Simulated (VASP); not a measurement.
All values below come from PBE GGA, VASP's PBE PAW potentials (set 64) (plane waves; VASP 6.6.1).

VASP ran on this input.

### POSCAR
```
Cs(211) slab
30.1852280
  0.1764336025   0.0000000000   0.0000000000
  0.0000000000   0.2881148734   0.0000000000
  0.0000000000   0.0000000000   0.9999999980
Cs
6
Cart
  0.1173084319   0.2160861551   0.2925249981
  0.0003506425   0.0720287184   0.3750227648
  0.0587712929   0.2160861551   0.4584216131
  0.1176623096   0.0720287184   0.5415783849
  0.1760829600   0.2160861551   0.6249772331
  0.0591251706   0.0720287184   0.7074749999
```

File KPOINTS:
```
Automatic mesh
0
Gamma
5 4 1
0 0 0
```

**INCAR**
```
LWAVE = .False.
SIGMA = 0.1   # width (eV)
LCHARG = .False.
SYSTEM = Cs(211) slab
PREC = Normal
LREAL = .False.
LASPH = .True.   # aspherical one-centre terms
EDIFF = 1E-6   # SCF stop (eV)
NELMIN = 4
ISMEAR = 1   # Methfessel-Paxton
DIPOL = 0.5 0.5 0.5
ENCUT = 400   # plane-wave cut-off (eV)
LORBIT = 11
ALGO = Normal   # blocked Davidson
NELM = 100
LMAXMIX = 4   # l cut-off of mixed one-centre charges
GGA = PE
LDIPOL = .True.
IDIPOL = 3
LVHAR = .True.
```

POTCAR, in this order: Cs_sv (PBE.64 set). Program: vasp_std. Read from the step before: WAVECAR.

The resulting files:

OUTCAR:
```
 ion  position               nearest neighbor table
   1  0.665  0.750  0.293-
   2  0.002  0.250  0.375-
   3  0.333  0.750  0.458-
   4  0.667  0.250  0.542-
   5  0.998  0.750  0.625-
   6  0.335  0.250  0.707-
  LATTYP: Found a simple orthorhombic cell.
 ALAT       =     5.3256885187
 B/A-ratio  =     1.6329932015
 C/A-ratio  =     5.6678545569
 Subroutine PRICEL returns:
 Original cell was already a primitive cell.
 Subroutine GETGRP returns: Found  4 space group operations
The static configuration has the point symmetry S_2 .
 The point group associated with its full space group is C_2h.
The dynamic configuration has the point symmetry S_2 .
 Subroutine INISYM returns: Found  4 space group operations
 Subroutine IBZKPT returns following result:
 Found      9 irreducible k-points:

 Following reciprocal coordinates:
            Coordinates               Weight
  0.000000  0.000000  0.000000      1.000000
  0.200000  0.000000  0.000000      2.000000
  0.400000  0.000000  0.000000      2.000000
  0.000000  0.250000  0.000000      2.000000
  0.200000  0.250000  0.000000      4.000000
  0.400000  0.250000  0.000000      4.000000
  0.000000  0.500000  0.000000      1.000000
  0.200000  0.500000  0.000000      2.000000
  0.400000  0.500000  0.000000      2.000000
   k-points           NKPTS =      9   k-points in BZ     NKDIM =      9   number of bands    NBANDS=     32
   number of dos      NEDOS =    301   number of ions     NIONS =      6
   total plane-waves  NPLWV = 201600
   dimension x,y,z NGX =    28 NGY =   48 NGZ =  150
   dimension x,y,z NGXF=    56 NGYF=   96 NGZF=  300
   ions per type =               6
   PREC   = normal    normal or accurate (medium, high low for compatibility)
   ISTART =      1    job   : 0-new  1-cont  2-samecut
   ICHARG =      0    charge: 1-file 2-atom 10-const
   ISPIN  =      1    spin polarized calculation?
   LNONCOLLINEAR =      F non collinear calculations
   LSORBIT =      F    spin-orbit coupling
   INIWAV =      1    electr: 0-lowe 1-rand  2-diag
   ENCUT  =  400.0 eV  29.40 Ry    5.42 a.u.   8.68 14.18 49.22*2*pi/ulx,y,z
   NELM   =    100;   NELMIN=  4; NELMDL=  0     # of ELM steps
   EDIFF  = 0.1E-05   stopping-criterion for ELM
   LREAL  =      F    real-space projection
   NLSPLINE    = F    spline interpolate recip. space projectors
   LMAXMIX     =    4 max onsite mixed and CHGCAR
   VOSKOWN=      0    Vosko Wilk Nusair interpolation
   EDIFFG = 0.1E-04   stopping-criterion for IOM
   NSW    =      0    number of steps for IOM
   NBLOCK =      1;   KBLOCK =      1    inner block; outer block
   IBRION =     -1    ionic relax: 0-MD 1-quasi-New 2-CG
   NFREE  =      0    steps in history (QN), initial steepest desc. (CG)
   ISIF   =      2    stress and relaxation
   ISYM   =      2    0-nonsym 1-usesym 2-fastsym
   TEIN   =    0.0    initial temperature
   TEBEG  =    0.0;   TEEND  =   0.0 temperature during run
   SMASS  =  -3.00    Nose mass-parameter (am)
   PSTRESS=    0.0 pullay stress
   NELECT =      54.0000    total number of electrons
   EFERMI =   0.00;   METHOD = LEGACY
   ISMEAR =     1;   SIGMA  =   0.10  broadening in eV -4-tet -1-fermi 0-gaus
   IALGO  =     38    algorithm
   LDIAG  =      T    sub-space diagonalisation (order eigenvalues)
   IMIX   =      4    mixing-type and parameters
     AMIX     =   0.40;   BMIX     =  1.00
     AMIX_MAG =   1.60;   BMIX_MAG =  1.00
     AMIN     =   0.10
   GGA     = PE    functional components
   VOSKOWN =     0    Vosko Wilk Nusair interpolation
   LHFCALC =     F    Hartree Fock is set to
...
```

File OSZICAR:
```
       N       E                     dE             d eps       ncg     rms          rms(c)
DAV:   1    -0.468320393707E+01   -0.46832E+01   -0.14118E-05   664   0.140E-02    0.264E-03
DAV:   2    -0.468320342438E+01    0.51269E-06   -0.24201E-06   512   0.636E-03    0.171E-03
DAV:   3    -0.468320329626E+01    0.12812E-06   -0.72905E-07   368   0.332E-03    0.610E-04
DAV:   4    -0.468320330093E+01   -0.46725E-08   -0.11048E-07   336   0.138E-03
   1 F= -.46832033E+01 E0= -.46823211E+01  d E =-.264674E-02
```

**OUTCAR**
```
------------------------ aborting loop because EDIFF is reached ----------------------------------------
  FORCE on cell =-STRESS in cart. coord.  units (eV):
  Direction    XX          YY          ZZ          XY          YZ          ZX
  --------------------------------------------------------------------------------------
  Total        0.1505245     -0.4800820     -0.3180879      0.0000000      0.0000000      0.0811911
  in kB        0.1724994     -0.5501684     -0.3645250      0.0000000      0.0000000      0.0930440
  external PRESSURE =      -0.2473980 kB  Pullay stress =       0.0000000 kB
  volume of cell :     1398.07
      direct lattice vectors                 reciprocal lattice vectors
     5.325688519  0.000000000  0.000000000     0.187769149  0.000000000  0.000000000
     0.000000000  8.696813144  0.000000000     0.000000000  0.114984648  0.000000000
     0.000000000  0.000000000 30.185227940     0.000000000  0.000000000  0.033128787
 POSITION                                       TOTAL-FORCE (eV/Angst)
 -----------------------------------------------------------------------------------
      3.54098      6.52261      8.82993        -0.019266      0.000000      0.026221
      0.01058      2.17420     11.32015         0.020719     -0.000000     -0.011844
      1.77402      6.52261     13.83756        -0.003139     -0.000000      0.003566
      3.55166      2.17420     16.34767         0.003139     -0.000000     -0.003566
      5.31510      6.52261     18.86508        -0.020719     -0.000000      0.011844
      1.78471      2.17420     21.35529         0.019266     -0.000000     -0.026221
 -----------------------------------------------------------------------------------
    total drift:                                0.000000      0.000000     -0.000000
  FREE ENERGIE OF THE ION-ELECTRON SYSTEM (eV)
  ---------------------------------------------------
  free  energy   TOTEN  =        -4.6832033009 eV

  energy  without entropy=       -4.6805565602  energy(sigma->0) =       -4.68232105

 total charge

# of ion       s       p       d       tot
------------------------------------------
    1        1.865   4.678   0.006   6.549
    2        1.863   4.682   0.008   6.553
    3        1.862   4.683   0.009   6.554
    4        1.862   4.683   0.009   6.554
    5        1.863   4.682   0.008   6.553
    6        1.865   4.678   0.006   6.549
--------------------------------------------------
tot         11.180  28.088   0.046  39.314
```
(Selected blocks of OUTCAR.)

File OUTCAR:
```
 val. band max:       -0.7529927766   @ k =   0.2000   0.2500   0.0000

 cond. band min:      -0.6656066135   @ k =   0.0000   0.2500   0.0000


 Fermi energy:        -0.7488641719

 k-point     1 :       0.0000    0.0000    0.0000
  band No.  band energies     occupation
      1     -24.8723      2.00000
      2     -24.8723      2.00000
      3     -24.6597      2.00000
      4     -24.6596      2.00000
      5     -24.5668      2.00000
      6     -24.5637      2.00000
      7     -11.6922      2.00000
      8     -11.6920      2.00000
      9     -11.6856      2.00000
     10     -11.6855      2.00000
     11     -11.6100      2.00000
     12     -11.6099      2.00000
     13     -11.4839      2.00000
     14     -11.4793      2.00000
     15     -11.4715      2.00000
     16     -11.4596      2.00000
     17     -11.4244      2.00000
     18     -11.4222      2.00000
     19     -11.3906      2.00000
     20     -11.3722      2.00000
     21     -11.3550      2.00000
     22     -11.3367      2.00000
     23     -11.3343      2.00000
     24     -11.3271      2.00000
     25      -2.2557      2.00000
     26      -1.8755      2.00000
     27      -1.2900      2.00000
     28      -0.6640     -0.00280
     29      -0.4945     -0.00190
     30      -0.1542     -0.00000
     31       0.0142     -0.00000
     32       0.1306     -0.00000

 k-point     2 :       0.2000    0.0000    0.0000
  band No.  band energies     occupation
      1     -24.8713      2.00000
      2     -24.8713      2.00000
      3     -24.6587      2.00000
      4     -24.6587      2.00000
      5     -24.5657      2.00000
      6     -24.5628      2.00000
      7     -11.6890      2.00000
      8     -11.6889      2.00000
      9     -11.6816      2.00000
     10     -11.6816      2.00000
     11     -11.6412      2.00000
     12     -11.6411      2.00000
     13     -11.4799      2.00000
     14     -11.4770      2.00000
     15     -11.4655      2.00000
     16     -11.4564      2.00000
...
```

Unless said otherwise, spin-orbit coupling is left out, though it shifts the bands of the heavy elements here.

The cell is a thin slab with vacuum, built from Cs (bcc): (211) face.
